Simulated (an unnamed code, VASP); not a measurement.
**Mo2NO2 in two plane-wave programs**

One calculation is typed for both programs; each brings its own data sets. How far apart do they land? The cell is taken from a series of runs on this material, whose earlier steps may have relaxed, scaled, displaced or heated it; both programs get it as it stands.

Program: the unnamed code. Level of theory: plane waves, with VASP 6.6.1 beside it; PBEsol. Results are calculated unless marked as measured.

## (1) The starting structure

The cell holds 10 atoms: 2 N, 4 Mo and 4 O. Cell: a = 3.128 Å, b = 5.417 Å, c = 32.600 Å, α = 90.0°, β = 90.0°, γ = 90.0°. It derives from Mo2NO2. Vacuum lies along c.

## (2) the unnamed code: single point, PBEsol, pair 1

The unnamed code runs on its PAW soft_1 files.

A single point takes one fixed geometry, so differences don't come from the geometry; what else differs is listed under the comparison.

File input.yaml:

```yaml
crystal:
  lattice:
    - [3.1275982884, 0.0, 0.0]
    - [1.0e-10, 5.4171591411, 0.0]
    - [0.0, 0.0, 32.6]
  atoms:
    - { symbol: "N", position: [0.5, 0.4984065686, 0.3055503825] }
    - { symbol: "N", position: [0.0, 0.0015934314, 0.3079465501] }
    - { symbol: Mo, position: [0.0, 0.337143115, 0.3384859572] }
    - { symbol: Mo, position: [0.5, 0.8295235517, 0.3385579746] }
    - { symbol: Mo, position: [0.5, 0.162856885, 0.2750109753] }
    - { symbol: Mo, position: [0.0, 0.6704764483, 0.2749389579] }
    - { symbol: O, position: [0.5, 0.1674058604, 0.3694285027] }
    - { symbol: O, position: [0.0, 0.665927473, 0.3706266731] }
    - { symbol: O, position: [0.0, 0.3325941396, 0.2440684298] }
    - { symbol: O, position: [0.5, 0.834072527, 0.2428702594] }
  periodic: [true, true, false]
kpoints:
  mp_grid: { grid: [12, 8, 1] }
hamiltonian:
  xc: pbesol
  pseudopotentials: { kind: paw, paw: { folder: soft_1 }, xc_functional: pbe }
scf:
  occupations: { method: methfessel_paxton, width: 0.2 }
output:
  forces: true
  stress: true
  eigenvalues: true
```

Started as:

```
dft run input.yaml --threads 8 --pin off --max-ram 16384MiB --backend cpu --events-out ev --progress --plain --runs-dir out
```

Numbers of over 12 decimals in the logs are rounded to 6 here.

Log:

```text
Engine: dft, aarch64-unknown-linux-gnu
Pseudopotentials: kind: paw
Pseudopotential: N, paw, valence charge 5, recommended cutoff 420 eV (normal), soft_1/N.paw
Pseudopotential: Mo, paw, valence charge 14, recommended cutoff 420 eV (normal), soft_1/Mo.paw
Pseudopotential: O, paw, valence charge 6, recommended cutoff 420 eV (normal), soft_1/O.paw
Functional definition: PBEsol
  exchange = pbesol_x
  correlation = pbesol_c
Crystal: 10 atoms, lattice volume = 552.332 Å³
Basis set: ecut = 420 eV, 10785 PW (Γ), exchange–correlation on 48×80×450 points (8 copies of the dense FFT grid, shifted against one another)
Bands: 55, of which v1, the nominal top of the filled ones, is band 45 counted from 1 (44 counted from 0)
Symmetry: 4 space group operations
Space group: P21/m (ITA 11), of the structure as read, at distance tolerance 8.2e-5 Å
k-points: 35 of 96
Non-local potential: N, projectors of the file, l = 0: 2, l = 1: 2, l = 2: 1
Non-local potential: Mo, projectors of the file, l = 0: 3, l = 1: 2, l = 2: 2, l = 3: 1
Non-local potential: O, projectors of the file, l = 0: 2, l = 1: 2, l = 2: 1
PAW form: soft (Blöchl's): semilocal exchange-correlation on the pseudo side does not see the compensation charge
PAW frozen core: N, regenerated for the run's functional, and the local potential with it (the file was generated under x = pbe(κ = 0.804, μ = 0.219515), c = pbe(β = 0.066725))
PAW frozen core: Mo, regenerated for the run's functional, and the local potential with it (the file was generated under x = pbe(κ = 0.804, μ = 0.219515), c = pbe(β = 0.066725))
PAW frozen core: O, regenerated for the run's functional, and the local potential with it (the file was generated under x = pbe(κ = 0.804, μ = 0.219515), c = pbe(β = 0.066725))
PAW one-centre angular grid: N, 110 points (default); XC on 64 Gauss nodes
PAW one-centre angular grid: Mo, 590 points (default); XC on 64 Gauss nodes
PAW one-centre angular grid: O, 110 points (default); XC on 64 Gauss nodes
Initial density: superposition of atomic densities (neutral atoms: chi_scale 0, normalization atom)
Initial wavefunctions: pseudopotential atomic-orbital guess
Functional: x = pbesol(κ = 0.804, μ = 0.123457), c = pbesol(β = 0.046)
SCF iter   1: F=—  HF=-22608.042733 eV  |F-HF|=—  |Δ(HF+E_count)|=         —  Δρ=9.79e-2  dr2=6.28e1  ethr=3.10e-3  ⟨swp⟩=11.0  Hψ=12963  notcnv=0
preconditioner: auto → LDOS  [metal: Δε(μ)=0.004 eV  Ē_g=11.653 eV  σ=0.200 eV  W_gap=0.02  n_scr=56 (ndim 8)  ℏωp=12.0 eV  f_vac=0.776  D(μ)=4.23/eV (n_scr^D=18)  β→1.0]
SCF iter   2: F=—  HF=-22605.357714 eV  |F-HF|=—  |Δ(HF+E_count)|=    2.69e0  S|Δr|=    0.00e0  Δρ=1.34e-1  dr2=1.12e2  ethr=3.10e-3  ⟨swp⟩=6.6  Hψ=7453  notcnv=0  defer=107
SCF iter   3: F=—  HF=-22591.943575 eV  |F-HF|=—  |Δ(HF+E_count)|=    1.34e1  S|Δr|=    0.00e0  Δρ=1.80e-2  dr2=1.27e0  ethr=3.10e-3  ⟨swp⟩=5.2  Hψ=6587  notcnv=0  defer=51
SCF iter   4: F=—  HF=-22591.849812 eV  |F-HF|=—  |Δ(HF+E_count)|=   9.38e-2  S|Δr|=    0.00e0  Δρ=7.13e-3  dr2=8.60e-1  ethr=1.41e-3  ⟨swp⟩=3.3  Hψ=4936  notcnv=0  defer=85
SCF iter   5: F=—  HF=-22591.722526 eV  |F-HF|=—  |Δ(HF+E_count)|=   1.27e-1  S|Δr|=    0.00e0  Δρ=5.30e-3  dr2=2.74e-1  ethr=9.56e-4  ⟨swp⟩=3.2  Hψ=3764  notcnv=0  defer=85
SCF iter   6: F=—  HF=-22591.684570 eV  |F-HF|=—  |Δ(HF+E_count)|=   3.80e-2  S|Δr|=    0.00e0  Δρ=2.09e-3  dr2=4.89e-2  ethr=3.05e-4  ⟨swp⟩=2.4  Hψ=3171  notcnv=0  defer=85
SCF iter   7: F=—  HF=-22591.678067 eV  |F-HF|=—  |Δ(HF+E_count)|=   6.50e-3  S|Δr|=    0.00e0  Δρ=5.11e-4  dr2=3.41e-3  ethr=5.43e-5  ⟨swp⟩=3.1  Hψ=3774  notcnv=0  defer=85
SCF iter   8: F=—  HF=-22591.677781 eV  |F-HF|=—  |Δ(HF+E_count)|=   2.86e-4  S|Δr|=    0.00e0  Δρ=2.47e-4  dr2=6.10e-4  ethr=3.79e-6  ⟨swp⟩=3.4  Hψ=4150  notcnv=0  defer=85
SCF iter   9: F=—  HF=-22591.677668 eV  |F-HF|=—  |Δ(HF+E_count)|=   1.13e-4  S|Δr|=    0.00e0  Δρ=6.45e-5  dr2=2.55e-5  ethr=6.78e-7  ⟨swp⟩=3.1  Hψ=3467  notcnv=0  defer=85
SCF iter  10: F=—  HF=-22591.677515 eV  |F-HF|=—  |Δ(HF+E_count)|=   1.54e-4  S|Δr|=    0.00e0  Δρ=1.23e-5  dr2=8.80e-7  ethr=2.83e-8  ⟨swp⟩=3.8  Hψ=4759  notcnv=0  defer=85
SCF iter  11: F=—  HF=-22591.677516 eV  |F-HF|=—  |Δ(HF+E_count)|=   1.16e-6  S|Δr|=    0.00e0  Δρ=4.40e-6  dr2=1.32e-7  ethr=9.78e-10  ⟨swp⟩=3.7  Hψ=4435  notcnv=0  defer=85
SCF iter  12: F=-22591.677516 eV  HF=-22591.677516 eV  |F-HF|=1.06e-7  |Δ(HF+E_count)|=   2.55e-7  S|Δr|=    0.00e0  Δρ=1.62e-6  dr2=1.31e-8  ethr=1.11e-10  ⟨swp⟩=22.3  Hψ=13385  notcnv=0
SCF 1 converged in 12 iterations: F = -22591.677516 eV  dr2 = 1.31e-8
  greatest PAW one-centre occupation: 0.999 electrons in one spin orbital (limit 2), on the Mo atom at site 4 (counted from 0), in its partial waves of l = 0
SCF converged after 12 iterations
Stability not checked: this state was not tested for a lower state beside it, because cold or Methfessel-Paxton smearing, or corrected tetrahedra, fill the levels in a way that the test cannot read (fill_not_monotonic; see scf.lower_state_search)
Free energy (F): -22591.677516 eV
Harris-Foulkes:  -22591.677516 eV  (|F-HF|=1.06e-7)
Internal energy: -22591.675709 eV  (E = F + TS)
E sigma→0 (E₀):  -22591.677064 eV
Entropy (-TS):   -0.001807 eV (-0.181 meV/atom)
Fermi energy:    -6.102691 eV
--- Per-component energies (eV) ---
  E_band       = -2345.160830
  E_kinetic    = 2622.963982
  E_local      = -286741.257110  (includes V_loc(G=0)·N_el)
  E_nonlocal   = 878.916787
  E_hartree    = 141567.590479
  E_xc         = -1101.216105
  E_vxc        = -1389.431765  (∫ρ·V_xc dr)
  E_paw        = -13487.853480  (= ΣΔE_a)
  E_vpaw       = -851.548356  (= ΣTr[D̂ρ^β])
  E_aug_tail   = 0.005014  (compensation charges beyond the density's cutoff)
  E_ewald      = 133668.140175
  E_core_change = 1.034549  (= ΣΔE_core)
  E_smearing   = -0.001807  (= −TS)
  E_closure    = 0.000000  (closes the sum)
  Σ components = -22591.677516   (vs F -22591.677516, Δ=0.00e0)
--- Forces (eV/Å), atoms counted from 1 ---
  atom   1  N     -0.00000000    -0.00482807    -0.02896323
  atom   2  N      0.00000000     0.00482807     0.02896323
  atom   3  Mo     0.00000000     0.13981812     0.01062432
  atom   4  Mo    -0.00000000    -0.10320176     0.02549482
  atom   5  Mo    -0.00000000    -0.13981812    -0.01062432
  atom   6  Mo     0.00000000     0.10320176    -0.02549482
  atom   7  O      0.00000000     0.00548813    -0.01117915
  atom   8  O     -0.00000000    -0.00386914     0.02600563
  atom   9  O     -0.00000000    -0.00548813     0.01117915
  atom  10  O      0.00000000     0.00386914    -0.02600563
  max |Σ_I F_I| component: 4.34e-19 eV/Å
--- 2D stress c σ (N/m, compression-positive) ---
       -0.136051       0.000000       0.000000
        0.000000      -0.103697       0.000000
        0.000000       0.000000       0.000000
  P = ½ c Tr σ = -0.1199 N/m
--- Band table (eV; the first three rows and the last of 35) ---
  k-point 0: bands = [... 41 lower, -8.6617, -7.9876, -6.4256, -6.2621, -6.0417, -5.3380, -5.3302, -4.9327, ... 6 higher]
  k-point 1: bands = [... 41 lower, -8.2878, -8.0001, -6.5526, -6.3388, -5.9928, -5.3055, -5.1819, -4.8315, ... 6 higher]
  k-point 2: bands = [... 41 lower, -7.9379, -7.7844, -6.6505, -6.5344, -5.8981, -5.1811, -4.9476, -4.7177, ... 6 higher]
  k-point 34: bands = [... 41 lower, -7.9940, -6.2642, -6.2642, -6.0342, -6.0342, -4.9426, -4.9426, -4.7597, ... 6 higher]
```

The job ended after 14 s (8 threads of Arm Neoverse V2, shared host; peak memory 2.1 GiB).

## (3) VASP: single point, PBEsol, pair 1

The same cell, functional, mesh and smearing now go to VASP, with its own data sets.

Lines of VASP's logs that name or quote its potential files are left out.

File INCAR:

```
SYSTEM = Mo2NO2
PREC = Accurate
ENCUT = 520
EDIFF = 1E-06
NELM = 120
ISMEAR = 1
SIGMA = 0.2
LREAL = .FALSE.
ALGO = Normal
GGA = PS
NBANDS = 55
LASPH = .TRUE.
LORBIT = 11
LWAVE = .FALSE.
LCHARG = .FALSE.
ISIF = 2
LDIPOL = .TRUE.
IDIPOL = 3
DIPOL = 0.5 0.5 0.307
LVHAR = .TRUE.
GGA_COMPAT = .FALSE.
NELMDL = -8
KPAR = 2
```

File POSCAR:

```
Mo2NO2
1.0
    3.1275982884      0.0000000000      0.0000000000
    0.0000000001      5.4171591411      0.0000000000
    0.0000000000      0.0000000000     32.6000000000
N Mo O
2 4 4
Direct
    0.5000000000      0.4984065686      0.3055503825
    0.0000000000      0.0015934314      0.3079465501
    0.0000000000      0.3371431150      0.3384859572
    0.5000000000      0.8295235517      0.3385579746
    0.5000000000      0.1628568850      0.2750109753
    0.0000000000      0.6704764483      0.2749389580
    0.5000000000      0.1674058604      0.3694285027
    0.0000000000      0.6659274730      0.3706266731
    0.0000000000      0.3325941396      0.2440684298
    0.5000000000      0.8340725270      0.2428702594
```

File KPOINTS:

```
Automatic mesh
0
Gamma
12 8 1
0 0 0
```

Potentials, in the order of the species: N, Mo_sv and O (PBE family, release 64).

Started as:

```
mpirun -np 2 vasp_std
```

Log:

```text
[banner, memory and clock lines left out]
running    2 mpi-ranks, on    1 nodes
 distrk:  each k-point on    1 cores,    2 groups
 distr:  one band on    1 cores,    1 groups

 POSCAR found type information on POSCAR N MoO
 POSCAR found :  3 types and      10 ions
|                                                                             |
|               ----> ADVICE to this user running VASP <----                  |
|                                                                             |
|     You enforced a specific xc type in the INCAR file but a different       |
|     [... a line on the potential file left out ...]
|     I HOPE YOU KNOW WHAT YOU ARE DOING!                                     |
|                                                                             |

 LDA part: xc-table for (Slater+PW92), standard interpolation
 POSCAR, INCAR and KPOINTS ok, starting setup
 FFT: planning ... GRIDC
 FFT: planning ... GRID_SOFT
 FFT: planning ... GRID
 WAVECAR not read
 entering main loop
       N       E                     dE             d eps       ncg     rms          rms(c)
DAV:   1     0.855813418000E+03    0.85581E+03   -0.49686E+04  5194   0.134E+03
DAV:   2    -0.255081416226E+02   -0.88132E+03   -0.86656E+03  5095   0.354E+02
DAV:   3    -0.110353293738E+03   -0.84845E+02   -0.83383E+02  4502   0.105E+02
DAV:   4    -0.113346797356E+03   -0.29935E+01   -0.29503E+01  4916   0.193E+01
DAV:   5    -0.113424695160E+03   -0.77898E-01   -0.77417E-01  4696   0.275E+00
DAV:   6    -0.113427340490E+03   -0.26453E-02   -0.26426E-02  4911   0.507E-01
DAV:   7    -0.113427432559E+03   -0.92069E-04   -0.92047E-04  4528   0.824E-02
DAV:   8    -0.113427436177E+03   -0.36178E-05   -0.36175E-05  4077   0.168E-02    0.717E+01
DAV:   9    -0.984174623058E+02    0.15010E+02   -0.11693E+02  4013   0.481E+01    0.199E+01
DAV:  10    -0.977393179483E+02    0.67814E+00   -0.24121E+01  4086   0.231E+01    0.179E+01
DAV:  11    -0.967527872628E+02    0.98653E+00   -0.55666E+00  4320   0.125E+01    0.240E+00
DAV:  12    -0.967722125967E+02   -0.19425E-01   -0.13693E+00  4701   0.583E+00    0.181E+00
DAV:  13    -0.967080951197E+02    0.64117E-01   -0.32537E-01  4535   0.280E+00    0.477E-01
DAV:  14    -0.967074850096E+02    0.61011E-03   -0.21553E-02  4890   0.692E-01    0.172E-01
[...]
DAV:  22    -0.967078728907E+02   -0.10888E-03   -0.22009E-06  3415   0.508E-03    0.136E-03
DAV:  23    -0.967079194869E+02   -0.46596E-04   -0.13039E-06  3022   0.292E-03    0.104E-03
DAV:  24    -0.967079467526E+02   -0.27266E-04   -0.54517E-07  2743   0.205E-03    0.686E-04
DAV:  25    -0.967079560891E+02   -0.93365E-05   -0.21123E-07  2457   0.124E-03    0.385E-04
DAV:  26    -0.967079610539E+02   -0.49648E-05   -0.19190E-07  2460   0.938E-04    0.144E-04
DAV:  27    -0.967079628550E+02   -0.18011E-05   -0.83123E-08  2415   0.628E-04    0.675E-05
DAV:  28    -0.967079638567E+02   -0.10017E-05   -0.56778E-08  2373   0.423E-04    0.467E-05
DAV:  29    -0.967079644661E+02   -0.60944E-06   -0.37081E-08  2394   0.347E-04
   1 F= -.96707964E+02 E0= -.96707399E+02  d E =-.169520E-02
```

Hardware: 2 MPI ranks of Intel Xeon Platinum 8488C (Sapphire Rapids), shared host.

From OUTCAR (step 3):

```text
ion  position               nearest neighbor table
   1  0.500  0.498  0.306-   5 2.07   6 2.08   6 2.08   3 2.09   3 2.09   4 2.09
   2  0.000  0.002  0.308-   3 2.07   4 2.08   4 2.08   5 2.09   5 2.09   6 2.09
   3  0.000  0.337  0.338-   8 2.07   2 2.07   7 2.08   7 2.08   1 2.09   1 2.09   6 2.75   5 2.76
                             5 2.76   4 3.09   4 3.09   4 3.16   4 3.16
   4  0.500  0.830  0.339-   2 2.08   2 2.08   8 2.08   8 2.08   7 2.09   1 2.09   6 2.74   6 2.74
                             5 2.75   3 3.09   3 3.09   3 3.16   3 3.16
   5  0.500  0.163  0.275-  10 2.07   1 2.07   9 2.08   9 2.08   2 2.09   2 2.09   4 2.75   3 2.76
                             3 2.76   6 3.09   6 3.09   6 3.16   6 3.16
   6  0.000  0.670  0.275-   1 2.08   1 2.08  10 2.08  10 2.08   9 2.09   2 2.09   4 2.74   4 2.74
                             3 2.75   5 3.09   5 3.09   5 3.16   5 3.16
   7  0.500  0.167  0.369-   3 2.08   3 2.08   4 2.09
   8  0.000  0.666  0.371-   3 2.07   4 2.08   4 2.08
   9  0.000  0.333  0.244-   5 2.08   5 2.08   6 2.09
  10  0.500  0.834  0.243-   5 2.07   6 2.08   6 2.08

  LATTYP: Found a simple orthorhombic cell.
 ALAT       =     3.1275982884
 B/A-ratio  =     1.7320508075
 C/A-ratio  =    10.4233334955

 Subroutine GETGRP returns: Found  4 space group operations
 (whereof  2 operations were pure point group operations)

The static configuration has the point symmetry C_1h.
 The point group associated with its full space group is C_2h.

 Found     35 irreducible k-points:

   k-points           NKPTS =     35   k-points in BZ     NKDIM =     35   number of bands    NBANDS=     55

   dimension x,y,z NGX =    24 NGY =   40 NGZ =  250
   dimension x,y,z NGXF=    48 NGYF=   80 NGZF=  500

   ENCUT  =  520.0 eV  38.22 Ry    6.18 a.u.   5.82 10.07 60.61*2*pi/ulx,y,z

   NELECT =      90.0000    total number of electrons

 k-points in reciprocal lattice and weights: Automatic mesh
   0.00000000  0.00000000  0.00000000       0.010
   0.08333333  0.00000000  0.00000000       0.021
   0.16666667  0.00000000  0.00000000       0.021
   0.25000000  0.00000000  0.00000000       0.021
   0.33333333  0.00000000  0.00000000       0.021
   0.41666667  0.00000000  0.00000000       0.021
   0.50000000  0.00000000  0.00000000       0.010
   0.00000000  0.12500000  0.00000000       0.021
   0.08333333  0.12500000  0.00000000       0.042
[...]
0.41666667  0.50000000  0.00000000       0.021
   0.50000000  0.50000000  0.00000000       0.010

 dipolmoment           0.000000      0.000000      0.000001 electrons x Angstroem

 average (electrostatic) potential at core
       1 -73.4553       2 -73.4553       3 -85.7579       4 -85.7359       5 -85.7579
       6 -85.7359       7 -78.8765       8 -78.9532       9 -78.8765      10 -78.9532

 E-fermi :  -3.1085

 k-point     1 :       0.0000    0.0000    0.0000
  band No.  band energies     occupation
    ...
     42      -5.6765      2.00000
     43      -4.9891      2.00000
     44      -3.4348      2.04324
     45      -3.2661      1.97379
     46      -3.0467      0.50336
     47      -2.3434     -0.00000
     48      -2.3355     -0.00000
     49      -1.9388     -0.00000
     50      -1.7636     -0.00000
     51      -1.4693     -0.00000
    ...

 k-point     2 :       0.0833    0.0000    0.0000
  band No.  band energies     occupation
    ...
     42      -5.2140      2.00000
     43      -4.8488      2.00000
     44      -3.5926      2.00328
     45      -3.2980      2.03750
     46      -3.1708      1.49989
     47      -2.2916     -0.00000
     48      -2.1535     -0.00000
     49      -1.9050     -0.00000
     50      -1.6947     -0.00000
     51      -1.4251     -0.00000
    ...

 k-point     3 :       0.1667    0.0000    0.0000
  band No.  band energies     occupation
    ...
     42      -4.6818      2.00000
     43      -4.5476      2.00000
     44      -3.6400      2.00111
     45      -3.4591      2.03258
     46      -3.4028      2.05782
     47      -2.1089     -0.00000
     48      -1.8939     -0.00000
     49      -1.8085     -0.00000
     50      -1.5076     -0.00000
     51      -1.3649     -0.00000
    ...

  Total        0.3342159      0.3711274      0.3810625      0.0000000      0.0823134      0.0000000
  in kB        0.9694769      1.0765480      1.1053672      0.0000000      0.2387707      0.0000000
  external PRESSURE =       1.0504641 kB  Pullay stress =       0.0000000 kB

  energy-cutoff  :      520.00
  volume of cell :      552.33
      direct lattice vectors                 reciprocal lattice vectors
     3.127598288  0.000000000  0.000000000     0.319734156 -0.000000000  0.000000000
     0.000000000  5.417159141  0.000000000     0.000000000  0.184598601  0.000000000
     0.000000000  0.000000000 32.600000000     0.000000000  0.000000000  0.030674847

 POSITION                                       TOTAL-FORCE (eV/Angst)
 -----------------------------------------------------------------------------------
      1.56380      2.69995      9.96094        -0.000000     -0.005762     -0.030469
      0.00000      0.00863     10.03906         0.000000      0.005762      0.030469
      0.00000      1.82636     11.03464         0.000000      0.137593      0.058976
      1.56380      4.49366     11.03699        -0.000000     -0.101370      0.077851
      1.56380      0.88222      8.96536        -0.000000     -0.137593     -0.058976
      0.00000      3.63208      8.96301         0.000000      0.101370     -0.077851
      1.56380      0.90686     12.04337         0.000000      0.004318      0.010274
      0.00000      3.60744     12.08243        -0.000000     -0.001761      0.050632
      0.00000      1.80172      7.95663        -0.000000     -0.004318     -0.010274
      1.56380      4.51830      7.91757         0.000000      0.001761     -0.050632
 -----------------------------------------------------------------------------------
    total drift:                                0.000000     -0.000001     -0.000082

  FREE ENERGIE OF THE ION-ELECTRON SYSTEM (eV)
  ---------------------------------------------------
  free  energy   TOTEN  =       -96.7079644661 eV

  energy  without entropy=      -96.7062692619  energy(sigma->0) =      -96.70739940

 vacuum level on the upper side and lower side of the slab         3.019         3.019

 total charge
# of ion       s       p       d       tot
------------------------------------------
    1        1.246   2.561   0.000   3.807
    2        1.246   2.561   0.000   3.807
    3        2.298   6.250   3.929  12.477
    4        2.296   6.248   3.939  12.483
    5        2.298   6.250   3.929  12.477
    6        2.296   6.248   3.939  12.483
    7        1.564   3.416   0.000   4.980
    8        1.566   3.412   0.000   4.978
    9        1.564   3.416   0.000   4.980
   10        1.566   3.412   0.000   4.978
--------------------------------------------------
tot         17.940  43.771  15.736  77.447

[... 3 further parts left out ...]
```

The run ends at a pressure of 0.11 GPa, with forces up to 0.15 eV/Å.

## (4) Comparison

Known differences besides the potentials themselves: the unnamed code cuts the interaction across the vacuum, VASP repeats the sheet with a dipole correction (LDIPOL); the cutoff is 420 eV in the unnamed code and 520 eV in VASP; the unnamed code makes its cores anew for this functional, VASP keeps those of its PBE data sets. Total energies have different zeros and are not compared.

Forces (eV/Å; atoms numbered as in POSCAR):

```csv
atom,"unnamed code x, y, z","VASP x, y, z"
N1,"0.000, -0.005, -0.029","0.000, -0.006, -0.030"
N2,"0.000, 0.005, 0.029","0.000, 0.006, 0.030"
Mo3,"0.000, 0.140, 0.011","0.000, 0.138, 0.059"
Mo4,"0.000, -0.103, 0.025","0.000, -0.101, 0.078"
Mo5,"0.000, -0.140, -0.011","0.000, -0.138, -0.059"
Mo6,"0.000, 0.103, -0.025","0.000, 0.101, -0.078"
O7,"0.000, 0.005, -0.011","0.000, 0.004, 0.010"
O8,"0.000, -0.004, 0.026","0.000, -0.002, 0.051"
O9,"0.000, -0.005, 0.011","0.000, -0.004, -0.010"
O10,"0.000, 0.004, -0.026","0.000, 0.002, -0.051"
```

The forces differ by 20 meV/Å r.m.s., which is 38.1 % of the r.m.s. force of 0.053 eV/Å (both taken over all components). Where the cell holds vacuum, a pressure given here is an average over it and none of the material.

(Continued in part 2 of 2.)

[Lines on the potential files, build, host, timing and source positions are cut from VASP's logs without a mark.]

[Logs are printed without paths, hosts, clocks, repeated set-up lines and the standing remarks that a program may print on its own settings, such as how far it seeks lower states.]

[Hosts, paths, dates, database ids (printed as entryN), source tags and the programs' standing remarks are cut or masked in the printed files.]

[VASP runs that did not converge can be left out without a line of their own.]
